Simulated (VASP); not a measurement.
Here is the system:

```cif
data_BP
_chemical_formula_sum 'B1 P1'
_space_group_name_H-M_alt 'P 1'
_space_group_IT_number 1
_cell_length_a 3.19690
_cell_length_b 3.19690
_cell_length_c 3.19690
_cell_angle_alpha 60.000
_cell_angle_beta 60.000
_cell_angle_gamma 60.000
loop_
_space_group_symop_operation_xyz
  'x, y, z'
loop_
_atom_site_label
_atom_site_type_symbol
_atom_site_fract_x
_atom_site_fract_y
_atom_site_fract_z
_atom_site_occupancy
B1 B 0.00000 0.00000 0.00000 1
P1 P 0.25000 0.25000 0.25000 1
```

The numbers are results of PBEsol GGA, VASP's PBE PAW potentials (set 64) (plane waves; VASP), not measurements. Numerical set-up: 600 eV cut-off, 10×10×10 Γ-centred mesh, Gaussian smearing of 0.050 eV, potentials B P.

Each relaxation starts from this cell; other phases were not tried.

Problem. The cell is relaxed at 20 GPa. What happens?

Solution. The volume per atom goes from 11.55 to 10.47 Å³ (-9.3 %), and the conventional cubic cell (the cell above is the primitive one, whose angles stay at 60°) becomes a = 4.376 Å, b = 4.376 Å, c = 4.376 Å, α = 90.00°, β = 90.00°, γ = 90.00°, space group F-43m. The gap on the mesh goes from 1.12 to 0.99 eV.

Problem. The cell is relaxed at 30 GPa. What happens?

Solution. The volume per atom goes from 11.55 to 10.07 Å³ (-12.8 %), and the conventional cubic cell becomes a = 4.3189 Å, b = 4.3189 Å, c = 4.3189 Å, α = 90.00°, β = 90.00°, γ = 90.00°, space group F-43m. The gap on the mesh goes from 1.12 to 0.92 eV.

Failed runs are left out, and for metals the shear rows, which the mesh's noise covers.

The compound is BP in the zinc blende structure.
